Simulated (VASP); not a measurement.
Here is a VASP 6.6.1 calculation.

File INCAR:

```
SYSTEM = Te2Pd
ALGO     = Fast           ! electronic algorithm
DIPOL    = 0.5 0.5 0.500
EDIFF    = 1E-6           ! SCF threshold, eV
ENCUT    = 520            ! plane-wave cutoff, eV
GGA      = PE             ! functional
IDIPOL   = 3            
ISIF     = 2              ! what is computed and relaxed
ISMEAR   = 0              ! smearing method
IVDW     = 12             ! dispersion correction
LASPH    = .True.         ! aspherical terms in the spheres
LCHARG   = .False.        ! write CHGCAR
LDIPOL   = .True.       
LREAL    = .False.        ! projectors in reciprocal space
LWAVE    = .False.        ! write WAVECAR
NBANDS   = 18             ! bands
NELM     = 100            ! most SCF steps
PREC     = Accurate       ! precision mode
SIGMA    = 0.01           ! smearing width, eV
```

File KPOINTS:

```
k-points
0
Gamma
  12 12 1
  0 0 0
```

File POSCAR:

```
Te2Pd
1.0
    3.9650072029      0.0000000000      0.0000000000
   -1.9825036015      3.4337969639      0.0000000000
    0.0000000000      0.0000000000     32.0000000000
Pd Te
1 2
Direct
    0.0000000000      0.0000000000      0.5000000000
    0.3333333333      0.6666666667      0.5439456401
    0.6666666667      0.3333333333      0.4560543599
```

Potentials or basis: VASP PAW PBE potentials, release 64 (Pd, Te).

Launch:

```console
$ cat potpaw_PBE.64/Pd/POTCAR potpaw_PBE.64/Te/POTCAR > POTCAR
$ mpirun -np 1 vasp_std > vasp.out
```

Q: Predict the band gap on the k mesh.

A: 0.13 eV, indirect (least direct gap 0.81 eV).

Q: Estimate the largest force.

A: 0.024 eV/Å.

Forces in eV/Å, atoms in the order of the input:
```
Pd   0.000  0.000  0.000
Te   0.000  0.000 -0.024
Te   0.000  0.000  0.024
```

Caveat: spin-orbit coupling is left out, which moves the levels of the heavy elements. Expect the measured gap to be larger: semilocal functionals such as PBE lack the derivative discontinuity.

The PBE+D3(BJ) single point behind this (3 atoms in its input) needed 4.4 min (wall time) on one MPI rank of Intel Xeon Platinum 8559C (Emerald Rapids). The host was shared, so the time is rough.
